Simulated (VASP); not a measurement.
This is a PBEsol band-structure run in VASP, with its PBE PAW potentials (set 64).

The input files of a VASP run:

File POSCAR:
```
HfS2
1
    1.7942292259    -3.1076959715    -0.0000000000
    1.7942292259     3.1076959715     0.0000000000
   -0.0000000000    -0.0000000000     5.9108385052
Hf S
1 2
Direct
  0.0000000000   0.0000000000   1.0000000000
  0.3333330000   0.6666670000   0.2446318489
  0.6666670000   0.3333330000   0.7553681511
```

### KPOINTS
```
k-points along high-symmetry lines
10
Line-mode
Reciprocal
  0.000000   0.000000   0.000000 ! GAMMA
  0.500000   0.000000   0.000000 ! M

  0.500000   0.000000   0.000000 ! M
  0.333333   0.333333   0.000000 ! K

  0.333333   0.333333   0.000000 ! K
  0.000000   0.000000   0.000000 ! GAMMA

  0.000000   0.000000   0.000000 ! GAMMA
  0.000000   0.000000   0.500000 ! A

  0.000000   0.000000   0.500000 ! A
  0.500000   0.000000   0.500000 ! L

  0.500000   0.000000   0.500000 ! L
  0.333333   0.333333   0.500000 ! H

  0.333333   0.333333   0.500000 ! H
  0.000000   0.000000   0.500000 ! A

  0.500000   0.000000   0.500000 ! L
  0.500000   0.000000   0.000000 ! M

  0.333333   0.333333   0.500000 ! H
  0.333333   0.333333   0.000000 ! K
```

### INCAR
```
SYSTEM = HfS2
PREC = Accurate; ENCUT = 520; LREAL = .FALSE.
LASPH = .TRUE.; ICHARG = 11
EDIFF = 1E-7; NELM = 100; ALGO = Normal
LMAXMIX = 6
ISMEAR = 0; SIGMA = 0.05
GGA = PS
LWAVE = .FALSE.; LCHARG = .FALSE.; LORBIT = 11
```

POTCAR, in this order: Hf_pv S (PBE.64 set). Program: vasp_std. Read from the step before: CHGCAR.

Question: What will the output report for the number of k-points (NKPTS, repeated endpoints included), largest plane-wave count, number of space-group operations, FFT grid (NGX, NGY, NGZ)?

Answer: 
```json
{
 "number of k-points (NKPTS)": "90",
 "largest_plane_wave_count": "1804",
 "number_of_space_group_operations": "12",
 "FFT grid (NGX, NGY, NGZ)": "28 × 28 × 48"
}
```

The compound is HfS2 in the 1T layered structure. It was relaxed first.
